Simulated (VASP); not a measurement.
All values below come from PBE GGA, VASP's PBE PAW potentials (set 64) (plane waves; VASP).

A VASP calculation is set up with these files.

POSCAR:
```
FeO
5.7173820
  0.7885736080   0.4348285480   0.4348285480
  0.4348285480   0.7885736080   0.4348285480
  0.4348285480   0.4348285480   0.7885736080
Fe O
2 2
Cart
  0.0000000000   0.0000000000   0.0000000000
  0.8291153520   0.8291153520   0.8291153520
  0.4145576760   0.4145576760   0.4145576760
  1.2436730281   1.2436730281   1.2436730281
```

### INCAR
```
LWAVE  =  F
GGA  =  PE   ! PBE
LMAXMIX  =  4   ! l cut-off of mixed one-centre charges
LCHARG  =  F
SYSTEM  =  FeO
ISMEAR  =  0
NELM  =  100   ! most electronic steps
PREC  =  Accurate
EDIFF  =  1E-7
LASPH  =  T   ! aspherical one-centre terms
LORBIT  =  11
SIGMA  =  0.05   ! width (eV)
MAGMOM  =  3.4 -3.4 0.0 0.0
ALGO  =  Normal
LREAL  =  F
ICHARG  =  11   ! fixed density
ISPIN  =  2   ! spin-polarised
ENCUT  =  520   ! plane-wave cut-off (eV)
```

**KPOINTS**
```
k-points along high-symmetry lines
12
Line-mode
Reciprocal
  0.000000   0.000000   0.000000 ! GAMMA
  0.500000   0.500000   0.500000 ! T

  0.500000   0.500000   0.500000 ! T
  0.812500   0.187500   0.500000 ! H_2

  0.500000  -0.187500   0.187500 ! H_0
  0.500000   0.000000  -0.000000 ! L

  0.500000   0.000000  -0.000000 ! L
  0.000000   0.000000   0.000000 ! GAMMA

  0.000000   0.000000   0.000000 ! GAMMA
  0.343750  -0.343750  -0.000000 ! S_0

  0.656250  -0.000000   0.343750 ! S_2
  0.500000   0.000000   0.500000 ! F

  0.500000   0.000000   0.500000 ! F
  0.000000   0.000000   0.000000 ! GAMMA
```

POTCAR, in this order: Fe O (PBE.64 set). Program: vasp_std. Read from the step before: CHGCAR.

Output

**OSZICAR**
```
       N       E                     dE             d eps       ncg     rms          rms(c)
DAV:   1     0.223636016289E+03    0.22364E+03   -0.14377E+04  6080   0.195E+03
DAV:   2     0.169779648920E+01   -0.22194E+03   -0.21496E+03  6138   0.393E+02
DAV:   3    -0.272189750801E+02   -0.28917E+02   -0.26706E+02  8414   0.142E+02
DAV:   4    -0.287388152937E+02   -0.15198E+01   -0.14796E+01  7064   0.334E+01
DAV:   5    -0.287772651389E+02   -0.38450E-01   -0.38390E-01  7682   0.500E+00
DAV:   6    -0.287785679758E+02   -0.13028E-02   -0.13023E-02  7696   0.800E-01
DAV:   7    -0.287785981801E+02   -0.30204E-04   -0.30204E-04  7992   0.105E-01
DAV:   8    -0.287785990566E+02   -0.87651E-06   -0.87654E-06  7222   0.146E-02
DAV:   9    -0.287785990876E+02   -0.31053E-07   -0.31353E-07  4286   0.222E-03
   1 F= -.28778599E+02 E0= -.28774794E+02  d E =-.761011E-02  mag=    -0.0000
```

File OUTCAR:
```



 magnetization (x)

# of ion       s       p       d       tot
------------------------------------------
    1        0.009  -0.006   3.380   3.384
    2       -0.009   0.006  -3.380  -3.384
    3        0.000   0.000   0.000   0.000
    4        0.000   0.000   0.000   0.000
--------------------------------------------------
tot          0.000   0.000   0.000   0.000
```
(Selected blocks of OUTCAR.)

**OUTCAR**
```
 val. band max:        6.2782730790   @ k =   0.1364   0.0000   0.1364

 cond. band min:       6.2818221958   @ k =   0.6278   0.0000   0.3722



 spin component 1

 k-point     1 :       0.0000    0.0000    0.0000
  band No.  band energies     occupation
      1     -14.2336      1.00000
      2     -13.3116      1.00000
      3      -2.4764      1.00000
      4       0.9734      1.00000
      5       0.9734      1.00000
      6       2.0691      1.00000
      7       2.7732      1.00000
      8       3.1339      1.00000
      9       3.1339      1.00000
     10       3.2783      1.00000
     11       3.2783      1.00000
     12       4.2547      1.00000
     13       4.2547      1.00000
     14       5.7509      1.00000
     15       6.3658      0.00770
     16       6.3659      0.00767
     17       7.3878      0.00000
     18       8.1214      0.00000

 k-point     2 :       0.0455    0.0455    0.0455
  band No.  band energies     occupation
      1     -14.2294      1.00000
      2     -13.3170      1.00000
      3      -2.4609      1.00000
      4       0.9776      1.00000
      5       0.9776      1.00000
      6       1.9949      1.00000
      7       2.8172      1.00000
      8       3.1296      1.00000
      9       3.1296      1.00000
     10       3.2546      1.00000
     11       3.2546      1.00000
     12       4.2838      1.00000
     13       4.2838      1.00000
     14       5.7604      1.00000
     15       6.3650      0.00824
     16       6.3650      0.00821
     17       7.4094      0.00000
     18       8.1159      0.00000

 k-point     3 :       0.0909    0.0909    0.0909
  band No.  band energies     occupation
      1     -14.2172      1.00000
      2     -13.3330      1.00000
      3      -2.4144      1.00000
      4       0.9903      1.00000
      5       0.9903      1.00000
      6       1.8121      1.00000
      7       2.9118      1.00000
      8       3.1054      1.00000
...
```

The density is held fixed in this step, so its total energy and stress have no physical meaning.

The compound is FeO in the rock salt, AFM-II order structure. It was relaxed first.
